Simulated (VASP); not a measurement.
# LaFeAsO in VASP: single point with r2SCAN

Aim: the single point of LaFeAsO with r2SCAN.

All numbers are computed with VASP 6.6.1; they aren't measurements. Logs are shortened: lines on timing, memory, paths and dates and some standing lists are left out, and cuts for length are marked.

## 1. Starting point

The cell holds a amorphous, 8 atoms: a = 5.574 Å, b = 4.826 Å, c = 5.507 Å, α = 86.24°, β = 91.58°, γ = 84.81°.

The cell was built by a generator and needn't be a form met in nature.

## 2. Single point, r2SCAN

Contents of POSCAR:

```
LaFeAsO
1.0
    5.5282340000      0.7025620000     -0.1363670000
   -0.1789020000      4.8144660000     -0.2832260000
   -0.1045630000      0.6794780000      5.4635550000
La Fe As O
2 2 2 2
Direct
    0.2549310000      0.6700680000      0.7594460000
    0.6166670000      0.1377580000      0.5543310000
    0.7656980000      0.6647810000      0.9098630000
    0.0820880000      0.5381810000      0.2615630000
    0.7618630000      0.1448040000      0.0608200000
    0.5970920000      0.6555060000      0.2966530000
    0.4020980000      0.2948870000      0.1165530000
    0.9637950000      0.3000770000      0.7917590000
```

Contents of INCAR.step1:

```
PREC = Accurate ; ENCUT = 520
ISMEAR = -1 ; SIGMA = 0.05
LREAL = False ; LASPH = True
NELM = 100 ; NBANDS = 40
GGA = PE ; ALGO = Normal
EDIFF = 1E-4 ; LWAVE = True
LCHARG = False
```

Contents of INCAR.step2:

```
PREC = Accurate ; ENCUT = 520
EDIFF = 1E-6 ; ISMEAR = -1
SIGMA = 0.05 ; LREAL = False
LASPH = True ; NELM = 100
ALGO = Normal ; ISIF = 2
LWAVE = False ; LCHARG = False
METAGGA = R2SCAN ; LMIXTAU = True
NBANDS = 40 ; ISTART = 1
```

Contents of KPOINTS:

```
Automatic mesh
0
Gamma
  3 4 3
```

Potentials or basis: VASP PAW PBE potentials, release 64 (La, Fe, As, O).

Run with:

```sh
cat potpaw_PBE.64/La/POTCAR potpaw_PBE.64/Fe/POTCAR potpaw_PBE.64/As/POTCAR potpaw_PBE.64/O/POTCAR > POTCAR
cp INCAR.step1 INCAR
mpirun -np 1 vasp_std > vasp.out
cp INCAR.step2 INCAR
mpirun -np 1 vasp_std > vasp.out
```

OUTCAR:

```text
PREC = Accurate
   ENCUT = 520
   EDIFF = 1E-6
   ISMEAR = -1
   LREAL = False
   LASPH = True
   NELM = 100
   ISIF = 2
   METAGGA = R2SCAN
   ISTART = 1

 ion  position               nearest neighbor table
   1  0.255  0.670  0.759-   8 2.52   7 2.64   3 2.87   3 2.94   4 3.00   4 3.01   6 3.23   2 3.32
                             2 3.39
   2  0.617  0.138  0.554-   8 2.52   7 2.69   6 2.78   6 2.81   5 2.86   5 2.89   3 2.95   1 3.32
                             1 3.39
   3  0.766  0.665  0.910-   8 2.14   6 2.35   5 2.51   4 2.59   5 2.59   1 2.87   1 2.94   2 2.95

   4  0.082  0.538  0.262-   7 2.24   3 2.59   6 2.73   5 2.97   6 2.98   1 3.00   1 3.01
   5  0.762  0.145  0.061-   8 2.03   7 2.11   3 2.51   3 2.59   2 2.86   6 2.86   2 2.89   4 2.97

   6  0.597  0.656  0.297-   3 2.35   7 2.39   4 2.73   2 2.78   2 2.81   5 2.86   4 2.98   1 3.23

   7  0.402  0.295  0.117-   5 2.11   4 2.24   6 2.39   1 2.64   2 2.69
   8  0.964  0.300  0.792-   5 2.03   3 2.14   2 2.52   1 2.52

  LATTYP: Found a triclinic cell.
 ALAT       =     9.5575018247
 B/A-ratio  =     1.3123179445
 C/A-ratio  =     0.5761586702
 COS(alpha) =     0.0007408122
 COS(beta)  =     0.5932001419
 COS(gamma) =     0.7740227059

  Lattice vectors:

 A1 = (  -5.2447690000,  -6.1965060000,  -5.0439620000)
 A2 = ( -10.8775660000,  -6.2195900000,   0.5559600000)
 A3 = (   0.1045630000,  -0.6794780000,  -5.4635550000)

Analysis of symmetry for initial positions (statically):
=====================================================================
 Subroutine PRICEL returns:
 Original cell was already a primitive cell.

 Routine SETGRP: Setting up the symmetry group for a
 triclinic supercell.

 Subroutine GETGRP returns: Found  1 space group operations
 (whereof  1 operations were pure point group operations)
 out of a pool of  2 trial point group operations.

The static configuration has the point symmetry C_1 .

Analysis of symmetry for dynamics (positions and initial velocities):
=====================================================================
 Subroutine PRICEL returns:
 Original cell was already a primitive cell.

 Routine SETGRP: Setting up the symmetry group for a
 triclinic supercell.

 Subroutine GETGRP returns: Found  1 space group operations
 (whereof  1 operations were pure point group operations)
 out of a pool of  2 trial point group operations.

The dynamic configuration has the point symmetry C_1 .

 Subroutine INISYM returns: Found  1 space group operations
 (whereof  1 operations are pure point group operations),
 and found     1 'primitive' translations

----------------------------------------------------------------------------------------

                                     Primitive cell

  volume of cell :     147.1346

  direct lattice vectors                    reciprocal lattice vectors
     5.528234000  0.702562000 -0.136367000     0.180083776  0.006844455  0.002595278
    -0.178902000  4.814466000 -0.283226000    -0.026718024  0.205183292 -0.026029069
    -0.104563000  0.679478000  5.463555000     0.003109742  0.010807359  0.181746464

  length of vectors
     5.574366375  4.826106687  5.506637541     0.180232485  0.208546274  0.182094060

  position of ions in fractional coordinates (direct lattice)
     0.254931000  0.670068000  0.759446000
     0.616667000  0.137758000  0.554331000
     0.765698000  0.664781000  0.909863000
     0.082088000  0.538181000  0.261563000
     0.761863000  0.144804000  0.060820000
     0.597092000  0.655506000  0.296653000
     0.402098000  0.294887000  0.116553000
     0.963795000  0.300077000  0.791759000

  ion indices of the primitive-cell ions
   primitive index   ion index
                 1           1
                 2           2
                 3           3
                 4           4
                 5           5
                 6           6
                 7           7
                 8           8

----------------------------------------------------------------------------------------

 KPOINTS: Automatic mesh

Automatic generation of k-mesh.
 Grid dimensions read from file:
 generate k-points for:    3    4    3

 Generating k-lattice:

  Cartesian coordinates                     Fractional coordinates (reciprocal lattice)
     0.060027925  0.002281485  0.000865093     0.333333333 -0.000000000  0.000000000
    -0.006679506  0.051295823 -0.006507267    -0.000000000  0.250000000  0.000000000
     0.001036581  0.003602453  0.060582155     0.000000000  0.000000000  0.333333333

  Length of vectors
     0.060077495  0.052136569  0.060698020

  Shift w.r.t. Gamma in fractional coordinates (k-lattice)
     0.000000000  0.000000000  0.000000000

 Subroutine IBZKPT returns following result:
 ===========================================

 Found     19 irreducible k-points:

 Following reciprocal coordinates:
            Coordinates               Weight
  0.000000  0.000000  0.000000      1.000000
  0.333333 -0.000000  0.000000      2.000000
 -0.000000  0.250000  0.000000      2.000000
  0.333333  0.250000  0.000000      2.000000
 -0.333333  0.250000  0.000000      2.000000
 -0.000000  0.500000  0.000000      1.000000
[... 11 lines left out ...]
  0.333333 -0.250000  0.333333      2.000000
 -0.333333 -0.250000  0.333333      2.000000
   k-points           NKPTS =     19   k-points in BZ     NKDIM =     19   number of bands    NBANDS=     40
   number of dos      NEDOS =    301   number of ions     NIONS =      8
   total plane-waves  NPLWV =  63504
   dimension x,y,z NGX =    42 NGY =   36 NGZ =   42
   dimension x,y,z NGXF=    84 NGYF=   72 NGZF=   84
   ions per type =               2   2   2   2
   NGX,Y,Z   is equivalent  to a cutoff of  12.53, 12.40, 12.68 a.u.
   NGXF,Y,Z  is equivalent  to a cutoff of  25.05, 24.80, 25.36 a.u.
 SYSTEM =  unknown system
   PREC   = accura    normal or accurate (medium, high low for compatibility)
   ISTART =      1    job   : 0-new  1-cont  2-samecut
   ICHARG =      0    charge: 1-file 2-atom 10-const
   ISPIN  =      1    spin polarized calculation?
   LNONCOLLINEAR =      F non collinear calculations
   LSORBIT =      F    spin-orbit coupling
   LASPH  =      T    aspherical Exc in radial PAW
   ENCUT  =  520.0 eV  38.22 Ry    6.18 a.u.  10.36  8.97 10.24*2*pi/ulx,y,z
   NELM   =    100;   NELMIN=  2; NELMDL=  0     # of ELM steps
   EDIFF  = 0.1E-05   stopping-criterion for ELM
   LREAL  =      F    real-space projection
   EDIFFG = 0.1E-04   stopping-criterion for IOM
   NSW    =      0    number of steps for IOM
   IBRION =     -1    ionic relax: 0-MD 1-quasi-New 2-CG
   NFREE  =      0    steps in history (QN), initial steepest desc. (CG)
   ISIF   =      2    stress and relaxation
   ISYM   =      2    0-nonsym 1-usesym 2-fastsym
   POTIM  = 0.5000    time-step for ionic-motion
   TEBEG  =    0.0;   TEEND  =   0.0 temperature during run
   PSTRESS=    0.0 pullay stress
   NELECT =      60.0000    total number of electrons
   NUPDOWN=      -1.0000    fix difference up-down
   EMIN   =  10.00;   EMAX   =-10.00  energy-range for DOS
   EFERMI =   0.00;   METHOD = LEGACY
   ISMEAR =    -1;   SIGMA  =   0.05  broadening in eV -4-tet -1-fermi 0-gaus
   EFERMI_NEDOS =   21; number of points for ismear=-14 and -15
   IALGO  =     38    algorithm
   IMIX   =      4    mixing-type and parameters
     AMIX     =   0.40;   BMIX     =  1.00
     AMIX_MAG =   1.60;   BMIX_MAG =  1.00
  volume/ion in A,a.u.               =      18.39       124.11
  Fermi-wavevector in a.u.,A,eV,Ry     =   1.214005  2.294136 20.052366  1.473807
  Thomas-Fermi vector in A             =   2.349438
   LORBIT       =      0    0 simple, 1 ext, 2 COOP (PROOUT), +10 PAW based schemes
   METAGGA = R2SCAN    functional components
   LHFCALC =     F    Hartree Fock is set to
   AEXX    =    0.0000 exact exchange contribution
   IVDW    =     0    specifies the selected vdW correction
   LEPSILON=     F    determine dielectric tensor
   LRPA    =     F    only Hartree local field effects (RPA)
 non-spin polarized calculation
  energy-cutoff  :      520.00
  volume of cell :      147.13
 maximum number of plane-waves:      3973
 NGX is ok and might be reduce to    42
   NGX = 21   NGY = 17   NGZ = 21

 number of electron      60.0000003 magnetization

 Free energy of the ion-electron system (eV)
  ---------------------------------------------------
  ext. energy  EPLUGINS =         0.00000000
  ---------------------------------------------------
  free energy    TOTEN  =      -130.44947836 eV

  energy without entropy =     -130.37418074  energy(sigma->0) =     -130.41182955

 E-fermi :   6.8808     XC(G=0): -11.0963

 val. band max:        6.8711903515   @ k =   0.3333   0.5000   0.0000
 cond. band min:       6.8904942635   @ k =  -0.3333   0.2500   0.0000
 fundamental gap:      0.0193039120
 Fermi energy:         6.8807613444

 k-point     1 :       0.0000    0.0000    0.0000
  band No.  band energies     occupation
      1     -26.9663      2.00000
      2     -26.5828      2.00000
      3     -13.7059      2.00000
      4     -12.9846      2.00000
      5     -10.7163      2.00000
      6     -10.6024      2.00000
[... 32 lines left out ...]
     39       9.3634      0.00000
     40       9.4869      0.00000

 k-point     2 :       0.3333   -0.0000    0.0000
  band No.  band energies     occupation
      1     -26.9565      2.00000
      2     -26.5919      2.00000
      3     -13.6886      2.00000
      4     -12.9867      2.00000
      5     -10.7291      2.00000
      6     -10.6637      2.00000
[... 720 lines left out ...]
     39       9.3188      0.00000
     40       9.4249      0.00000

 k-point    19 :      -0.3333   -0.2500    0.3333
  band No.  band energies     occupation
      1     -26.9336      2.00000
      2     -26.6079      2.00000
      3     -13.7214      2.00000
      4     -13.0426      2.00000
      5     -10.9395      2.00000
      6     -10.7839      2.00000
[... 32 lines left out ...]
     39       9.2830      0.00000
     40       9.4793      0.00000

------------------------ aborting loop because EDIFF is reached ----------------------------------------

  FORCE on cell =-STRESS in cart. coord.  units (eV):
  Direction    XX          YY          ZZ          XY          YZ          ZX
  --------------------------------------------------------------------------------------
  -------------------------------------------------------------------------------------
  Total       -8.7825946      2.6533928      1.8883311      1.9614377     -0.7814777     -3.5248724
  in kB      -95.6354153     28.8933204     20.5624119     21.3584847     -8.5096658    -38.3830350
  external PRESSURE =     -15.3932277 kB  Pullay stress =       0.0000000 kB

 VOLUME and BASIS-vectors are now :
 -----------------------------------------------------------------------------
  energy-cutoff  :      520.00
  volume of cell :      147.13
      direct lattice vectors                 reciprocal lattice vectors
     5.528234000  0.702562000 -0.136367000     0.180083776  0.006844455  0.002595278
    -0.178902000  4.814466000 -0.283226000    -0.026718024  0.205183292 -0.026029069
    -0.104563000  0.679478000  5.463555000     0.003109742  0.010807359  0.181746464

 POSITION                                       TOTAL-FORCE (eV/Angst)
 -----------------------------------------------------------------------------------
      1.21003      3.92115      3.92473        -1.419176     -0.358135      1.709883
      3.32647      1.47313      2.90551         0.401701      0.573854      0.341605
      4.01889      4.35675      4.67839         0.480737     -0.532270     -0.100951
      0.33017      2.82645      1.26544         0.521070     -0.682890     -0.381274
      4.17949      1.27374      0.18739         1.056851     -1.040756     -0.443524
      3.15257      3.77697      1.35370         0.263198      0.973613     -0.689098
      2.15795      1.78142      0.49844        -1.441743      0.109570      0.198459
      5.19161      2.65982      4.10940         0.137361      0.957013     -0.635100
 -----------------------------------------------------------------------------------
    total drift:                               -0.001329      0.003080     -0.001128

  FREE ENERGIE OF THE ION-ELECTRON SYSTEM (eV)
  ---------------------------------------------------
  free  energy   TOTEN  =      -130.4494783562 eV

  energy  without entropy=     -130.3741807406  energy(sigma->0) =     -130.41182955
```

Wall time 15 min (1 thread of Intel Xeon Platinum 8559C (Emerald Rapids), shared host); peak memory 0.33 GiB.

What came out:

* Free energy: -130.4495 eV
* Pressure: -1.5 GPa
* Largest force: 2.251 eV/Å
* Band gap on the k mesh: none (metal or under the smearing width)

Forces in eV/Å, atoms in the order of the input:
```
La  -1.419 -0.358  1.710
La   0.402  0.574  0.342
Fe   0.481 -0.532 -0.101
Fe   0.521 -0.683 -0.381
As   1.057 -1.041 -0.444
As   0.263  0.974 -0.689
O   -1.442  0.110  0.198
O    0.137  0.957 -0.635
```

Caveat: the k mesh is coarse (spacing up to 0.38 Å⁻¹), so the values aren't converged; the PAW data sets were made with another functional, which shifts forces and pressure a little; the run has no spin polarisation; semilocal functionals often make such compounds metallic where correlation or magnetic order opens a gap, which also shifts bond lengths. With open d or f shells a metallic result of r2SCAN can be an artefact of self-interaction; +U or a hybrid may open a gap.
